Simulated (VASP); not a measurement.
VASP runs on TiS2 (1T layered) share one base input (PBE GGA, plane waves, VASP's PBE PAW potentials (set 64)) and change the settings named in each case.

INCAR:
```
ALGO=Normal
EDIFF=1E-6
ENCUT=400
GGA=PE
ISIF=2
ISMEAR=1
LASPH=T
LCHARG=F
LMAXMIX=4
LREAL=F
LWAVE=F
NELM=100
PREC=Accurate
SIGMA=0.1
SYSTEM=TiS2
```

File POSCAR:
```
TiS2
1
    1.7050000000    -2.9531470000     0.0000000000
    1.7050000000     2.9531470000     0.0000000000
    0.0000000000     0.0000000000     5.7000000000
Ti S
1 2
Direct
  0.0000000000   0.0000000000   0.0000000000
  0.3333330000   0.6666670000   0.2500000000
  0.6666670000   0.3333330000   0.7500000000
```

KPOINTS:
```
kpoints
0
G
 9 9 5
```

POTCAR, in this order: Ti_sv S (PBE.64 set). Program: vasp_std.

| change | E(σ→0) (eV/atom) | −TS (eV) |
|---|---|---|
| base run | -6.6405 | 0.0000 |
| ISMEAR = 0, NELECT = 23.5, SIGMA = 0.05 | -7.4510 | -0.0008 |
| ISMEAR = 0, NELECT = 23.9, SIGMA = 0.05 | ___ | -0.0004 |
| ISMEAR = 0, NELECT = 23.98, SIGMA = 0.05 | -6.6766 | -0.0009 |
| ISMEAR = 0, NELECT = 24.02, SIGMA = 0.05 | -6.6042 | -0.0007 |
| ISMEAR = 0, NELECT = 24.1, SIGMA = 0.05 | -6.4561 | -0.0012 |
| ISMEAR = 0, NELECT = 24.5, SIGMA = 0.05 | -5.6686 | -0.0022 |

One entry is withheld; supply it.

- ISMEAR = 0, NELECT = 23.9, SIGMA = 0.05, E(σ→0) (eV/atom): -6.8181

Charged cells carry a uniform compensating background. Their energies depend on the zero chosen for the average potential, so the fall in energy as electrons are removed doesn't mean that the charged crystal is more stable.

Left out are runs that ran out of time, are held back, or changed the cell or the kind of run, fixed moments of cells without a moment, rows past the twelfth, gaps on odd meshes, pressures of charged cells and columns that move by less than the noise.

The compound is TiS2 in the 1T layered structure. The cell was not relaxed at this level.
